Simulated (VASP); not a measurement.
Data:

```yaml
crystal:
  lattice:
    - [3.84204, 0.00000, 0.00000]
    - [0.00000, 13.00710, 0.00000]
    - [0.00000, 0.00000, 3.87378]
  atoms:
    - { symbol: Ta, position: [0.00000, 0.14624, 0.02138] }
    - { symbol: Ta, position: [0.00000, 0.85376, 0.02138] }
    - { symbol: Ta, position: [0.50000, 0.35376, 0.97862] }
    - { symbol: Ta, position: [0.50000, 0.64624, 0.97862] }
    - { symbol: O, position: [0.50000, 0.18542, 0.00220] }
    - { symbol: O, position: [0.50000, 0.81458, 0.00220] }
    - { symbol: O, position: [0.00000, 0.31458, 0.99780] }
    - { symbol: O, position: [0.00000, 0.68542, 0.99780] }
    - { symbol: O, position: [0.00000, 0.85079, 0.50837] }
    - { symbol: O, position: [0.00000, 0.14921, 0.50837] }
    - { symbol: O, position: [0.50000, 0.64921, 0.49163] }
    - { symbol: O, position: [0.50000, 0.35079, 0.49163] }
    - { symbol: O, position: [0.50000, 0.50000, 0.99476] }
    - { symbol: O, position: [0.00000, 0.00000, 0.00524] }
```

Method: PBEsol GGA, VASP's PBE PAW potentials (set 64) (plane waves; VASP). Run with LREAL = Auto, 520 eV cut-off, 7×2×7 Γ-centred mesh, tetrahedra with Blöchl corrections, potentials Ta_pv O.

Unless said otherwise, spin-orbit coupling is left out, though it shifts the bands of the heavy elements here.

### Question
Tabulate the total density of states (states/eV per cell) against energy (eV; zero at the valence-band maximum or, without a gap, the Fermi level).

### Answer

```tsv
E (eV)	DOS (states/eV)
-9.98	0.00
-9.76	0.00
-9.53	0.00
-9.42	0.00
-9.20	0.00
-8.97	0.00
-8.75	0.00
-8.64	0.00
-8.41	0.00
-8.19	0.00
-7.96	0.00
-7.85	0.00
-7.63	0.00
-7.40	0.00
-7.18	0.00
-6.95	0.00
-6.84	0.00
-6.62	0.00
-6.39	0.00
-6.17	11.2
-6.05	7.83
-5.83	5.14
-5.61	4.34
-5.38	17.2
-5.16	9.05
-5.04	9.63
-4.82	6.62
-4.60	7.98
-4.37	7.81
-4.26	8.19
-4.03	9.84
-3.81	10.6
-3.58	10.5
-3.47	10.5
-3.25	10.6
-3.02	11.9
-2.80	10.6
-2.57	11.0
-2.46	11.8
-2.24	12.9
-2.01	13.2
-1.79	9.78
-1.68	7.45
-1.45	6.43
-1.23	8.91
-1.00	13.9
-0.78	12.3
-0.67	15.5
-0.44	6.57
-0.22	7.15
0.01	1.15
0.12	0.01
0.34	0.00
0.57	0.00
0.79	0.00
0.90	0.00
1.13	0.00
1.35	0.00
1.58	0.00
1.80	0.00
1.92	0.00
2.14	0.00
2.36	0.20
2.59	1.20
2.70	1.83
2.93	3.03
3.15	10.5
3.37	5.36
3.60	3.69
3.71	3.94
3.94	5.38
4.16	5.11
4.38	4.44
4.50	5.97
4.72	10.4
4.95	8.64
5.17	5.99
5.28	5.87
5.51	6.96
5.73	3.75
```
Within 2 eV below the valence-band maximum the largest weight inside VASP's projection spheres is O p.

The structure comes from a computed database's Ta2O5 entry (Pmmn); how it stands against other phases isn't given here. It was relaxed first.
